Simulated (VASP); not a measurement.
Wanted: the native input for a VASP 6.6.1 run.

| Item | Value |
| --- | --- |
| Task | single point |
| Functional | PBE |
| Dispersion | D3(BJ) |
| Potentials or basis | VASP PAW PBE potentials, release 64 (Be, Cl) |
| Cutoff | 520 eV |
| k mesh | 4 × 4 × 1 |
| Occupations | gaussian, width 0.15 eV |
| Spin | no spin polarisation |
| Dipole correction | no |
| Further INCAR settings | LREAL = Auto; ALGO = Fast; EDIFF = 1e-06; NBANDS = 50 |

The structure of Be27Cl lies in POSCAR:

```
Be27Cl
1.0
    6.8700000000      0.0000000000      0.0000000000
    3.4350000000      5.9495950000      0.0000000000
    0.0000000000      0.0000000000     16.5884300000
Be Cl
27 1
Direct
    0.0000000000      0.0000000000      0.0602829804
    0.3333333333      0.0000000000      0.0602829804
    0.6666666667      0.0000000000      0.0602829804
    0.0000000280      0.3333332773      0.0602829804
    0.3333333613      0.3333332773      0.0602829804
    0.6666666947      0.3333332773      0.0602829804
   -0.0000000280      0.6666667227      0.0602829804
    0.3333333053      0.6666667227      0.0602829804
    0.6666666387      0.6666667227      0.0602829804
   -0.1099797011      0.2234158796      0.1683326873
    0.2209395668      0.2247231954      0.1709533090
    0.5531896890      0.2234241154      0.1683786832
   -0.1084927906      0.5542831067      0.1709715748
    0.2208682232      0.5543392449      0.1709652451
    0.5558448045      0.5549604637      0.1656391835
   -0.1099633751      0.8865692539      0.1683032692
    0.2215655551      0.8892403601      0.1656089214
    0.5558364012      0.8892322923      0.1656246553
    0.0014079396     -0.0007291253      0.2750459206
    0.3385891778     -0.0105326497      0.2719845097
    0.6660220044     -0.0007630772      0.2750554453
   -0.0047796333      0.3287793539      0.2799670011
    0.3426175931      0.3287403596      0.2800079332
    0.6659855811      0.3347636268      0.2750661756
   -0.0047542378      0.6760493782      0.2799533169
    0.3385307623      0.6719067432      0.2720160980
    0.6563541124      0.6718341332      0.2720600443
    0.1117996689      0.4438160917      0.3788433866
```

The cell was built by a generator and needn't be a form met in nature.

These files were run (other wordings do the same):

INCAR

```
PREC = Accurate ; ENCUT = 520
EDIFF = 1E-6 ; ISMEAR = 0
SIGMA = 0.15 ; LREAL = Auto
LASPH = T ; NELM = 80
ALGO = Fast ; ISIF = 2
LWAVE = F ; LCHARG = F
GGA = PE ; IVDW = 12
NBANDS = 50
```

KPOINTS

```
regular mesh
0
Gamma
  4 4 1
```

Potentials or basis: VASP PAW PBE potentials, release 64 (Be, Cl).

The run is started by

```console
$ cat potpaw_PBE.64/Be/POTCAR potpaw_PBE.64/Cl/POTCAR > POTCAR
$ mpirun -np 1 vasp_std > vasp.out
```

Results of the run:

```yaml
Largest_force: 0.308 eV/Å
Band_gap_on_the_k_mesh: none (metal or under the smearing width)
Dispersion_energy_per_atom: -0.225 eV
```

Caveat: an odd number of electrons without spin polarisation forces a metal; a magnetic or distorted state may lie lower.

It took 24 min on 1 thread of Intel(R) Xeon(R) Platinum 8259CL CPU @ 2.50GHz (Skylake/Cascade Lake), with other jobs on the host, peak memory 0.79 GiB.
